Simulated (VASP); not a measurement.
# HCl (P1) in VASP: single point with PBEsol

Aim: the single point of HCl with PBEsol.

All numbers are computed with VASP 6.6.1; they aren't measurements. Logs are shortened: lines on timing, memory, paths and dates and some standing lists are left out, and cuts for length are marked.

**1. The cell of the first run**

The typed cell holds 8 atoms: a = 4.959 Å, b = 6.686 Å, c = 5.016 Å, α = 90.04°, β = 89.99°, γ = 90.01°.

**2. Single point, PBEsol**

The input, INCAR:

```
SYSTEM = HCl
PREC     = Accurate       ! precision mode
ENCUT    = 1230           ! plane-wave cutoff, eV
EDIFF    = 1E-6           ! SCF threshold, eV
ISMEAR   = -1             ! smearing method
SIGMA    = 0.1            ! smearing width, eV
LREAL    = .FALSE.        ! projectors in reciprocal space
LASPH    = .TRUE.         ! aspherical terms in the spheres
NELM     = 120            ! most SCF steps
ALGO     = Normal         ! electronic algorithm
ISIF     = 2              ! what is computed and relaxed
LWAVE    = .FALSE.        ! write WAVECAR
LCHARG   = .TRUE.         ! write CHGCAR
GGA      = PS             ! functional
LELF     = .TRUE.         ! ELF
LVHAR    = .TRUE.       
NBANDS   = 26             ! bands
GGA_COMPAT= .FALSE.
```

The input, KPOINTS:

```
Automatic mesh
0
Gamma
  3 3 5
  0 0 0.5
```

The input, POSCAR:

```
HCl
1.0
   -2.4227592469      2.3994506295      3.6007765150
    3.4238757524     -3.4436651682      4.5961424372
    3.5418605110      3.5519116282      0.0172833532
H Cl
4 4
Direct
    0.9709339128      0.8732760664      1.2010142134
    0.9712495186      0.3733348090      0.2899002037
    0.4710345263      0.8732122945      0.2896392616
    0.4713122887      0.3732456622      0.2013159936
    0.2714108231      0.3730319457      0.0203216296
    0.2710705232      0.8732501952      0.4706251798
    0.7713183149      0.3734708308      0.4708609632
    0.7711110925      0.8731741963      0.0200385550
```

Potentials or basis: VASP PAW PBE potentials, release 64 (H_h, Cl).

Started as:

```console
$ cat potpaw_PBE.64/H_h/POTCAR potpaw_PBE.64/Cl/POTCAR > POTCAR
$ mpirun -np 1 vasp_std > vasp.out
```

OUTCAR:

```text
SYSTEM = HCl
   PREC = Accurate
   ENCUT = 1230
   EDIFF = 1E-6
   ISMEAR = -1
   LREAL = .FALSE.
   LASPH = .TRUE.
   NELM = 120
   ISIF = 2
   GGA = PS

 ion  position               nearest neighbor table
   1  0.971  0.873  0.201-   8 1.34
   2  0.971  0.373  0.290-   7 1.34
   3  0.471  0.873  0.290-   6 1.34
   4  0.471  0.373  0.201-   5 1.34
   5  0.271  0.373  0.020-   4 1.34
   6  0.271  0.873  0.471-   3 1.34
   7  0.771  0.373  0.471-   2 1.34
   8  0.771  0.873  0.020-   1 1.34

  LATTYP: Found a triclinic cell.
 ALAT       =     7.0531041713
 B/A-ratio  =     0.7031094899
 C/A-ratio  =     1.1846770402
 COS(alpha) =     0.0001123324
 COS(beta)  =     0.4265932728
 COS(gamma) =     0.7030009965

  Lattice vectors:

 A1 = (  -5.9646197579,  -1.1524609987,   3.5834931618)
 A2 = (  -2.4227592469,   2.3994506295,   3.6007765150)
 A3 = (  -6.9657362634,  -0.1082464600,  -4.6134257904)

Analysis of symmetry for initial positions (statically):
=====================================================================
 Subroutine PRICEL returns:
 Original cell was already a primitive cell.

 Routine SETGRP: Setting up the symmetry group for a
 triclinic supercell.

 Subroutine GETGRP returns: Found  1 space group operations
 (whereof  1 operations were pure point group operations)
 out of a pool of  2 trial point group operations.

The static configuration has the point symmetry C_1 .

Analysis of symmetry for dynamics (positions and initial velocities):
=====================================================================
 Subroutine PRICEL returns:
 Original cell was already a primitive cell.

 Routine SETGRP: Setting up the symmetry group for a
 triclinic supercell.

 Subroutine GETGRP returns: Found  1 space group operations
 (whereof  1 operations were pure point group operations)
 out of a pool of  2 trial point group operations.

The dynamic configuration has the point symmetry C_1 .

 Subroutine INISYM returns: Found  1 space group operations
 (whereof  1 operations are pure point group operations),
 and found     1 'primitive' translations

----------------------------------------------------------------------------------------

                                     Primitive cell

[... 101 lines left out ...]
   LREAL  =      F    real-space projection
   EDIFFG = 0.1E-04   stopping-criterion for IOM
   NSW    =      0    number of steps for IOM
   IBRION =     -1    ionic relax: 0-MD 1-quasi-New 2-CG
   NFREE  =      0    steps in history (QN), initial steepest desc. (CG)
   ISIF   =      2    stress and relaxation
   ISYM   =      2    0-nonsym 1-usesym 2-fastsym
   POTIM  = 0.5000    time-step for ionic-motion
   TEBEG  =    0.0;   TEEND  =   0.0 temperature during run
   PSTRESS=    0.0 pullay stress
   NELECT =      32.0000    total number of electrons
   NUPDOWN=      -1.0000    fix difference up-down
   EMIN   =  10.00;   EMAX   =-10.00  energy-range for DOS
   EFERMI =   0.00;   METHOD = LEGACY
   ISMEAR =    -1;   SIGMA  =   0.10  broadening in eV -4-tet -1-fermi 0-gaus
   EFERMI_NEDOS =   21; number of points for ismear=-14 and -15
   IALGO  =     38    algorithm
   IMIX   =      4    mixing-type and parameters
     AMIX     =   0.40;   BMIX     =  1.00
     AMIX_MAG =   1.60;   BMIX_MAG =  1.00
  volume/ion in A,a.u.               =      20.79       140.30
  Fermi-wavevector in a.u.,A,eV,Ry     =   0.945092  1.785964 12.152701  0.893198
  Thomas-Fermi vector in A             =   2.072960
   LORBIT       =      0    0 simple, 1 ext, 2 COOP (PROOUT), +10 PAW based schemes
   GGA     = PS    functional components
   LHFCALC =     F    Hartree Fock is set to
   AEXX    =    0.0000 exact exchange contribution
   IVDW    =     0    specifies the selected vdW correction
   LEPSILON=     F    determine dielectric tensor
   LRPA    =     F    only Hartree local field effects (RPA)
 non-spin polarized calculation
  energy-cutoff  :     1230.00
  volume of cell :      166.32
 maximum number of plane-waves:     16312
 NGX is ok and might be reduce to    60
   NGX = 29   NGY = 39   NGZ = 29

 number of electron      31.9999999 magnetization

 Free energy of the ion-electron system (eV)
  ---------------------------------------------------
  ext. energy  EPLUGINS =         0.00000000
  ---------------------------------------------------
  free energy    TOTEN  =       -25.11534487 eV

  energy without entropy =      -25.11534487  energy(sigma->0) =      -25.11534487

 E-fermi :  -0.5952     XC(G=0):  -6.9994

 val. band max:       -2.9945360961   @ k =   0.0000   0.0000   0.1000
 cond. band min:       3.2183782220   @ k =   0.0000   0.0000   0.1000
 fundamental gap:      6.2129143180
 Fermi energy:        -0.5952296364

 k-point     1 :       0.0000    0.0000    0.1000
  band No.  band energies     occupation
      1     -16.9163      2.00000
      2     -16.7363      2.00000
      3     -15.9006      2.00000
      4     -15.8974      2.00000
      5      -7.6569      2.00000
      6      -7.4240      2.00000
[... 656 lines left out ...]
     25       8.0064      0.00000
     26       8.1160      0.00000

------------------------ aborting loop because EDIFF is reached ----------------------------------------

  FORCE on cell =-STRESS in cart. coord.  units (eV):
  Direction    XX          YY          ZZ          XY          YZ          ZX
  --------------------------------------------------------------------------------------
  -------------------------------------------------------------------------------------
  Total       -0.1264094     -0.1240616     -0.1238637     -0.0140936     -0.0837068      0.0853740
  in kB       -1.2176918     -1.1950758     -1.1931695     -0.1357624     -0.8063410      0.8224013
  external PRESSURE =      -1.2019790 kB  Pullay stress =       0.0000000 kB

 VOLUME and BASIS-vectors are now :
 -----------------------------------------------------------------------------
  energy-cutoff  :     1230.00
  volume of cell :      166.32
      direct lattice vectors                 reciprocal lattice vectors
    -2.422759247  2.399450629  3.600776515    -0.098510715  0.097519328  0.146451589
     3.423875752 -3.443665168  4.596142437     0.076647006 -0.076930503  0.102835648
     3.541860511  3.551911628  0.017283353     0.140858859  0.141074539  0.000768088

 POSITION                                       TOTAL-FORCE (eV/Angst)
 -----------------------------------------------------------------------------------
      1.34961      0.03642      7.51329        -0.010483     -0.070810     -0.045754
     -0.04807      2.07453      5.21816         0.072848      0.010625     -0.046420
      2.87443     -0.84805      5.71450         0.076529      0.010674     -0.048831
      0.84910      0.56061      3.41606        -0.010748     -0.075738     -0.049117
      0.69163     -0.56118      2.69215         0.005658      0.070336      0.048872
      4.00005     -0.68514      4.99778        -0.071168     -0.005780      0.048809
      1.07772      2.23709      4.50201        -0.067833     -0.005353      0.046534
      1.19240     -1.08550      6.79018         0.005197      0.066046      0.045907
 -----------------------------------------------------------------------------------
    total drift:                                0.000061     -0.000041     -0.000102

  FREE ENERGIE OF THE ION-ELECTRON SYSTEM (eV)
  ---------------------------------------------------
  free  energy   TOTEN  =       -25.1153448727 eV

  energy  without entropy=      -25.1153448725  energy(sigma->0) =      -25.11534487
```

OSZICAR:

```text
N       E                     dE             d eps       ncg     rms          rms(c)
DAV:   1     0.282567536968E+03    0.28257E+03   -0.20711E+04  1196   0.201E+03
DAV:   2     0.693552708383E+01   -0.27563E+03   -0.26046E+03  1714   0.238E+02
DAV:   3    -0.248536289692E+02   -0.31789E+02   -0.31604E+02  1612   0.917E+01
DAV:   4    -0.254223179509E+02   -0.56869E+00   -0.56801E+00  1440   0.139E+01
DAV:   5    -0.254334451851E+02   -0.11127E-01   -0.11122E-01  1578   0.206E+00    0.138E+01
DAV:   6    -0.251563680425E+02    0.27708E+00   -0.35235E-01  1382   0.272E+00    0.784E+00
DAV:   7    -0.251146911257E+02    0.41677E-01   -0.29316E-01  1438   0.256E+00    0.149E+00
DAV:   8    -0.251150427975E+02   -0.35167E-03   -0.32292E-02  1276   0.943E-01    0.382E-01
DAV:   9    -0.251150608955E+02   -0.18098E-04   -0.16025E-03  1566   0.229E-01    0.194E-01
DAV:  10    -0.251153180547E+02   -0.25716E-03   -0.54070E-04  1268   0.127E-01    0.667E-02
DAV:  11    -0.251153161543E+02    0.19004E-05   -0.44904E-05  1630   0.383E-02    0.282E-02
DAV:  12    -0.251153343308E+02   -0.18177E-04   -0.13412E-05  1264   0.207E-02    0.149E-02
DAV:  13    -0.251153445785E+02   -0.10248E-04   -0.88343E-06  1318   0.162E-02    0.382E-03
DAV:  14    -0.251153448727E+02   -0.29427E-06   -0.31686E-07  1202   0.360E-03
   1 F= -.25115345E+02 E0= -.25115345E+02  d E =-.196932E-09
```

stdout:

```text
POSCAR found type information on POSCAR H Cl
 POSCAR found :  2 types and       8 ions
 scaLAPACK will be used
 -----------------------------------------------------------------------------
|                                                                             |
|                                                                             |
|     You enforced a specific xc type in the INCAR file but a different       |
|     I HOPE YOU KNOW WHAT YOU ARE DOING!                                     |
|                                                                             |
 -----------------------------------------------------------------------------

 LDA part: xc-table for (Slater+PW92), standard interpolation
 POSCAR, INCAR and KPOINTS ok, starting setup
 FFT: planning ... GRIDC
 FFT: planning ... GRID_SOFT
 FFT: planning ... GRID
 WAVECAR not read
 entering main loop
```

Wall time 4.2 min (1 thread of Intel Xeon Platinum 8488C (Sapphire Rapids), shared host); peak memory 0.72 GiB.

Results:

| Property | Result |
| --- | --- |
| Free energy | -25.1153 eV |
| Pressure | -0.1 GPa |
| Largest force | 0.091 eV/Å |
| Band gap on the k mesh | 6.21 eV |

Forces on the atoms (eV/Å):
```
H   -0.010 -0.071 -0.046
H    0.073  0.011 -0.046
H    0.077  0.011 -0.049
H   -0.011 -0.076 -0.049
Cl   0.006  0.070  0.049
Cl  -0.071 -0.006  0.049
Cl  -0.068 -0.005  0.047
Cl   0.005  0.066  0.046
```

Levels at points of the mesh, in eV from the valence-band top:
```
           k point  band 12  band 13  band 14  band 15  band 16  band 17  band 18  band 19  band 20  band 21
(0.00, 0.00, 0.50)    -0.71    -0.55    -0.47    -0.03    -0.01     8.06     8.08     8.23     8.49     8.96
```

Caveat: the k points lie up to 0.42 Å⁻¹ apart; this functional lacks dispersion, which holds the molecules together, so the pressure and a relaxed volume are unreliable; the PAW data sets were made with another functional, which shifts forces and pressure a little; a shifted mesh leaves out Γ, where band edges can lie.
